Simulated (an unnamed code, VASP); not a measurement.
**Cross-check of Ti2NO2 between VASP and the unnamed code**

Wanted: the spread between two codes on one cell, functional and k mesh. The cell is taken from a series of runs on this material, whose earlier steps may have relaxed, scaled, displaced or heated it; both programs get it as it stands.

Calculated with the unnamed code; plane waves, with VASP 6.6.1 beside it; PBEsol.

### Step 1. Set-up

The cell holds 5 atoms: 1 N, 2 Ti and 2 O. Cell: a = 2.969 Å, b = 2.984 Å, c = 32.600 Å, α = 90.0°, β = 90.0°, γ = 120.2°. It derives from Ti2NO2. Vacuum lies along c.

Coordinates:

```xyz
5
Lattice="2.9686 -0.0091 0.0000 -1.4922 2.5846 0.0000 0.0000 0.0000 32.6000" Properties=species:S:1:pos:R:3
N     0.0000    0.0000   10.0000
Ti    0.0600    1.7577   11.2554
Ti    1.4164    0.8178    8.7446
O     1.4537    0.8393   12.1865
O     0.0227    1.7362    7.8135
```

### Step 2. VASP: zone-centre phonons, PBEsol

Second derivatives magnify differences that forces hide, and they need a tight electronic threshold.

Lines of VASP's logs that name or quote its potential files are left out.

INCAR reads:

```
SYSTEM = Ti2NO2
PREC = Accurate
ENCUT = 600
EDIFF = 1E-08
NELM = 120
ISMEAR = 1
SIGMA = 0.2
LREAL = .FALSE.
ALGO = Normal
GGA = PS
NBANDS = 26
LASPH = .TRUE.
LORBIT = 11
LWAVE = .FALSE.
LCHARG = .FALSE.
ISIF = 2
IBRION = 8
GGA_COMPAT = .FALSE.
NELMDL = -8
KPAR = 2
```

POSCAR reads:

```
Ti2NO2
1.0
    2.9686300369     -0.0091251012      0.0000000000
   -1.4922175880      2.5845966783      0.0000000000
    0.0000000000      0.0000000000     32.6000000000
N Ti O
1 2 2
Direct
    0.0000000000      0.0000000000      0.3067484663
    0.3626862491      0.6813431246      0.3452570656
    0.6373137509      0.3186568754      0.2682398670
    0.6540631443      0.3270315722      0.3738194570
    0.3459368557      0.6729684278      0.2396774756
```

KPOINTS reads:

```
Automatic mesh
0
Gamma
14 14 1
0 0 0
```

Potentials, in the order of the species: N, Ti_sv and O (PBE family, release 64).

Launch:

```
> mpirun -np 2 vasp_std
```

Numbers of over 12 decimals in the logs are rounded to 6 here.

Output:

```text
[banner, memory and clock lines left out]
running    2 mpi-ranks, on    1 nodes
 distrk:  each k-point on    1 cores,    2 groups
 distr:  one band on    1 cores,    1 groups

 POSCAR found type information on POSCAR N TiO
 POSCAR found :  3 types and       5 ions
|                                                                             |
|               ----> ADVICE to this user running VASP <----                  |
|                                                                             |
|     You enforced a specific xc type in the INCAR file but a different       |
|     [... a line on the potential file left out ...]
|     I HOPE YOU KNOW WHAT YOU ARE DOING!                                     |
|                                                                             |

 LDA part: xc-table for (Slater+PW92), standard interpolation
 POSCAR, INCAR and KPOINTS ok, starting setup
 FFT: planning ... GRIDC
 FFT: planning ... GRID_SOFT
 FFT: planning ... GRID
 WAVECAR not read
 entering main loop
       N       E                     dE             d eps       ncg     rms          rms(c)
DAV:   1     0.514400093172E+03    0.51440E+03   -0.21656E+04  3532   0.150E+03
DAV:   2     0.273000204232E+02   -0.48710E+03   -0.47844E+03  3726   0.425E+02
DAV:   3    -0.535051789096E+02   -0.80805E+02   -0.80064E+02  4322   0.172E+02
DAV:   4    -0.601563261202E+02   -0.66511E+01   -0.66391E+01  4846   0.470E+01
DAV:   5    -0.605819033874E+02   -0.42558E+00   -0.42554E+00  4316   0.900E+00
DAV:   6    -0.605948835696E+02   -0.12980E-01   -0.12980E-01  4656   0.190E+00
DAV:   7    -0.605954319452E+02   -0.54838E-03   -0.54837E-03  4312   0.276E-01
DAV:   8    -0.605954396351E+02   -0.76898E-05   -0.76901E-05  4696   0.439E-02    0.291E+01
DAV:   9    -0.492601073822E+02    0.11335E+02   -0.98017E+01  3832   0.888E+01    0.119E+01
DAV:  10    -0.485801035077E+02    0.68000E+00   -0.21544E+01  3886   0.357E+01    0.826E+00
DAV:  11    -0.483944227063E+02    0.18568E+00   -0.51247E+00  3944   0.199E+01    0.323E+00
DAV:  12    -0.482552949188E+02    0.13913E+00   -0.10733E+00  4010   0.844E+00    0.925E-01
DAV:  13    -0.482604611970E+02   -0.51663E-02   -0.12011E-01  3930   0.313E+00    0.709E-01
DAV:  14    -0.482554336520E+02    0.50275E-02   -0.22267E-02  3918   0.119E+00    0.188E-01
[...]
DAV:  26    -0.482560924987E+02   -0.23949E-05   -0.68852E-08  3020   0.144E-03    0.167E-04
DAV:  27    -0.482560938575E+02   -0.13588E-05   -0.24913E-08  2474   0.715E-04    0.110E-04
DAV:  28    -0.482560942615E+02   -0.40391E-06   -0.33045E-09  1860   0.354E-04    0.903E-05
DAV:  29    -0.482560945859E+02   -0.32443E-06   -0.14510E-09  1556   0.370E-04    0.664E-05
DAV:  30    -0.482560947252E+02   -0.13928E-06   -0.50870E-10  1498   0.192E-04    0.583E-05
DAV:  31    -0.482560947727E+02   -0.47501E-07    0.40519E-11  1488   0.126E-04    0.229E-05
DAV:  32    -0.482560947993E+02   -0.26658E-07    0.24585E-11  1504   0.116E-04    0.209E-05
DAV:  33    -0.482560948074E+02   -0.80745E-08    0.21194E-10  1486   0.781E-05
   1 F= -.48256095E+02 E0= -.48255764E+02  d E =-.993229E-03
 Linear response reoptimize wavefunctions to high precision
DAV:   1    -0.482560948135E+02   -0.60854E-08    0.25696E-10  1504   0.355E-05
DAV:   2    -0.482560948134E+02    0.36380E-10    0.27659E-10  1482   0.156E-05
 Linear response DOF=           6
 Linear response progress:
  Degree of freedom:   1/  6
       N       E                     dE             d eps       ncg     rms          rms(c)
RMM:   1    -0.234652192013E+00   -0.23465E+00    0.51866E-02 11938   0.237E+00
RMM:   2    -0.225928880380E+00    0.87233E-02   -0.20164E-02 10443   0.698E-01    0.170E-01
RMM:   3    -0.227816692436E+00   -0.18878E-02   -0.51831E-03 11567   0.293E-01    0.948E-02
RMM:   4    -0.229087254769E+00   -0.12706E-02   -0.17616E-03 10176   0.209E-01    0.101E-01
[...]
RMM:   5    -0.679336948767E+00    0.67549E-03   -0.38122E-03 10620   0.394E-01    0.515E-02
RMM:   6    -0.679611727767E+00   -0.27478E-03   -0.11118E-03 12696   0.179E-01    0.230E-02
RMM:   7    -0.680288457744E+00   -0.67673E-03   -0.40743E-04 13073   0.945E-02    0.659E-03
RMM:   8    -0.680478960315E+00   -0.19050E-03   -0.14194E-04 13423   0.520E-02    0.289E-03
RMM:   9    -0.680507231905E+00   -0.28272E-04   -0.47935E-05 13461   0.296E-02    0.153E-03
RMM:  10    -0.680535575726E+00   -0.28344E-04   -0.26363E-05 13793   0.174E-02    0.733E-04
RMM:  11    -0.680571093708E+00   -0.35518E-04   -0.17568E-05 13519   0.106E-02    0.385E-04
RMM:  12    -0.680564574910E+00    0.65188E-05   -0.12101E-05 13970   0.660E-03    0.174E-04
RMM:  13    -0.680567344751E+00   -0.27698E-05   -0.75467E-06 13825   0.427E-03    0.133E-04
RMM:  14    -0.680579191891E+00   -0.11847E-04   -0.64447E-06 12916   0.295E-03    0.237E-04
RMM:  15    -0.680574378992E+00    0.48129E-05   -0.45448E-06 13806   0.200E-03    0.640E-05
RMM:  16    -0.680575522853E+00   -0.11439E-05   -0.34021E-06 13102   0.143E-03    0.583E-05
RMM:  17    -0.680576187569E+00   -0.66472E-06   -0.27075E-06 13414   0.105E-03    0.537E-05
RMM:  18    -0.680574964152E+00    0.12234E-05   -0.21273E-06 13525   0.782E-04    0.130E-05
[...]
RMM:  23    -0.680574808153E+00   -0.14088E-06   -0.77377E-07 12218   0.271E-04    0.249E-05
[...]
RMM:   4    -0.916632515287E+00   -0.15126E-02   -0.18809E-02  6195   0.705E-01    0.245E-01
RMM:   5    -0.915413475166E+00    0.12190E-02   -0.43016E-03  5949   0.405E-01    0.488E-02
RMM:   6    -0.915922102962E+00   -0.50863E-03   -0.12691E-03  7133   0.183E-01    0.321E-02
RMM:   7    -0.916574076024E+00   -0.65197E-03   -0.44473E-04  7281   0.954E-02    0.113E-02
RMM:   8    -0.916875713311E+00   -0.30164E-03   -0.55773E-04  7502   0.528E-02    0.511E-03
RMM:   9    -0.916873000619E+00    0.27127E-05    0.75697E-05  7347   0.299E-02    0.274E-03
RMM:  10    -0.916940568768E+00   -0.67568E-04   -0.24180E-04  7397   0.183E-02    0.138E-03
RMM:  11    -0.916937119405E+00    0.34494E-05    0.14919E-05  7534   0.114E-02    0.845E-04
RMM:  12    -0.916958695886E+00   -0.21576E-04   -0.84006E-05  7341   0.728E-03    0.560E-04
RMM:  13    -0.916955152633E+00    0.35433E-05    0.40849E-06  7106   0.556E-03    0.351E-04
RMM:  14    -0.916964970831E+00   -0.98182E-05   -0.40872E-05  7476   0.337E-03    0.166E-04
[...]
RMM:  20    -0.916966906226E+00   -0.54540E-06   -0.25995E-06  7079   0.383E-04    0.727E-06
RMM:  21    -0.916966665637E+00    0.24059E-06   -0.18200E-07  7538   0.281E-04    0.610E-06
RMM:  22    -0.916966794396E+00   -0.12876E-06   -0.91648E-07  7254   0.212E-04    0.433E-06
RMM:  23    -0.916966748369E+00    0.46027E-07   -0.21618E-07  7213   0.167E-04    0.266E-06
RMM:  24    -0.916966796616E+00   -0.48247E-07   -0.39954E-07  6888   0.138E-04    0.107E-06
RMM:  25    -0.916966778222E+00    0.18395E-07   -0.76603E-08  7789   0.106E-04    0.138E-06
RMM:  26    -0.916966791524E+00   -0.13302E-07   -0.15170E-07  7557   0.832E-05    0.212E-06
RMM:  27    -0.916966785251E+00    0.62723E-08   -0.87668E-08  7440   0.677E-05    0.377E-06
 first order change of Fermi-energy   0.48009E+01
 force on displaced ion       2 direction 3 :   1.597   0.922 -26.796
 Linear response progress:
  Degree of freedom:   5/  6
       N       E                     dE             d eps       ncg     rms          rms(c)
RMM:   1    -0.372457165088E+00   -0.37246E+00    0.11798E-01 11807   0.345E+00
RMM:   2    -0.352551687317E+00    0.19905E-01   -0.25601E-02  9639   0.934E-01    0.211E-01
RMM:   3    -0.355067606726E+00   -0.25159E-02   -0.54009E-03 10661   0.397E-01    0.158E-01
RMM:   4    -0.355892439076E+00   -0.82483E-03   -0.12987E-03  9820   0.311E-01    0.154E-01
RMM:   5    -0.356636411769E+00   -0.74397E-03   -0.62136E-04  9526   0.215E-01    0.490E-02
RMM:   6    -0.356988364004E+00   -0.35195E-03   -0.50866E-04 12760   0.109E-01    0.191E-02
RMM:   7    -0.357053588147E+00   -0.65224E-04   -0.15971E-04 13402   0.517E-02    0.522E-03
RMM:   8    -0.357030412544E+00    0.23176E-04   -0.56024E-05 13591   0.273E-02    0.333E-03
RMM:   9    -0.357024511671E+00    0.59009E-05   -0.25484E-05 13525   0.153E-02    0.191E-03
RMM:  10    -0.357029464959E+00   -0.49533E-05   -0.17184E-05 13638   0.889E-03    0.718E-04
RMM:  11    -0.357034122289E+00   -0.46573E-05   -0.10680E-05 13643   0.524E-03    0.251E-04
RMM:  12    -0.357034788018E+00   -0.66573E-06   -0.28680E-06 13851   0.312E-03    0.215E-04
RMM:  13    -0.357034861584E+00   -0.73566E-07   -0.46727E-06 13664   0.188E-03    0.969E-05
RMM:  14    -0.357034370374E+00    0.49121E-06   -0.21866E-06 13861   0.117E-03    0.463E-05
RMM:  15    -0.357034159951E+00    0.21042E-06   -0.15211E-06 13282   0.750E-04    0.296E-05
RMM:  16    -0.357034274855E+00   -0.11490E-06   -0.10503E-06 13250   0.503E-04    0.659E-05
RMM:  17    -0.357034216191E+00    0.58664E-07   -0.46804E-07 13527   0.316E-04    0.252E-05
RMM:  18    -0.357034224990E+00   -0.87980E-08   -0.18309E-07 13403   0.203E-04    0.124E-05
RMM:  19    -0.357034186795E+00    0.38195E-07   -0.19912E-07 13135   0.136E-04    0.105E-05
RMM:  20    -0.357034191557E+00   -0.47619E-08   -0.98500E-08 12865   0.932E-05    0.101E-05
 first order change of Fermi-energy  -0.50301E+00
 force on displaced ion       4 direction 1 :  -6.714   1.027  -0.409
 Linear response progress:
  Degree of freedom:   6/  6
       N       E                     dE             d eps       ncg     rms          rms(c)
RMM:   1    -0.420901057921E+00   -0.42090E+00    0.11396E-01  6505   0.335E+00
RMM:   2    -0.399791041035E+00    0.21110E-01   -0.21009E-02  5474   0.890E-01    0.313E-01
RMM:   3    -0.401236780193E+00   -0.14457E-02   -0.55755E-03  6316   0.330E-01    0.179E-01
RMM:   4    -0.402865317196E+00   -0.16285E-02   -0.44043E-03  6012   0.386E-01    0.254E-01
RMM:   5    -0.402217508403E+00    0.64781E-03   -0.27050E-03  5393   0.256E-01    0.472E-02
RMM:   6    -0.402089100295E+00    0.12841E-03   -0.10963E-03  6614   0.104E-01    0.291E-02
RMM:   7    -0.401876249619E+00    0.21285E-03   -0.39188E-04  6759   0.547E-02    0.161E-02
RMM:   8    -0.401810747559E+00    0.65502E-04   -0.29435E-04  7407   0.288E-02    0.135E-02
RMM:   9    -0.401727771411E+00    0.82976E-04   -0.16189E-04  6716   0.210E-02    0.512E-03
RMM:  10    -0.401706521487E+00    0.21250E-04   -0.94108E-05  6761   0.123E-02    0.233E-03
RMM:  11    -0.401710069150E+00   -0.35477E-05   -0.73575E-05  7318   0.689E-03    0.916E-04
RMM:  12    -0.401680179637E+00    0.29890E-04   -0.36637E-05  6538   0.577E-03    0.111E-03
RMM:  13    -0.401665588106E+00    0.14592E-04   -0.20304E-05  7131   0.378E-03    0.460E-04
RMM:  14    -0.401658623714E+00    0.69644E-05   -0.11108E-05  7291   0.199E-03    0.239E-04
RMM:  15    -0.401653252488E+00    0.53712E-05   -0.93400E-06  6879   0.141E-03    0.110E-04
RMM:  16    -0.401652563063E+00    0.68942E-06   -0.49065E-06  7371   0.872E-04    0.173E-04
RMM:  17    -0.401651926747E+00    0.63632E-06   -0.21651E-06  6970   0.592E-04    0.736E-05
RMM:  18    -0.401651496657E+00    0.43009E-06   -0.95863E-07  7345   0.389E-04    0.231E-05
RMM:  19    -0.401651293788E+00    0.20287E-06   -0.97072E-07  7079   0.239E-04    0.125E-05
RMM:  20    -0.401651215587E+00    0.78201E-07   -0.75022E-07  7433   0.148E-04    0.110E-05
RMM:  21    -0.401651145193E+00    0.70395E-07   -0.29748E-07  6656   0.116E-04    0.446E-06
RMM:  22    -0.401651128605E+00    0.16588E-07   -0.14118E-07  6835   0.777E-05    0.236E-06
RMM:  23    -0.401651119169E+00    0.94361E-08   -0.11886E-07  7100   0.529E-05    0.151E-06
RMM:  24    -0.401651118775E+00    0.39335E-09   -0.61042E-08  7142   0.344E-05    0.354E-06
 first order change of Fermi-energy  -0.34779E+01
 force on displaced ion       4 direction 3 :  -0.470  -0.272 -16.135
 Linear response finished
```

(Continued in part 2 of 3.)

[Lines on the potential files, build, host, timing and source positions are cut from VASP's logs without a mark.]

[Logs are printed without paths, hosts, clocks, repeated set-up lines and the standing remarks that a program may print on its own settings, such as how far it seeks lower states.]

[Hosts, paths, dates, database ids (printed as entryN), source tags and the programs' standing remarks are cut or masked in the printed files.]

[VASP runs that did not converge can be left out without a line of their own.]
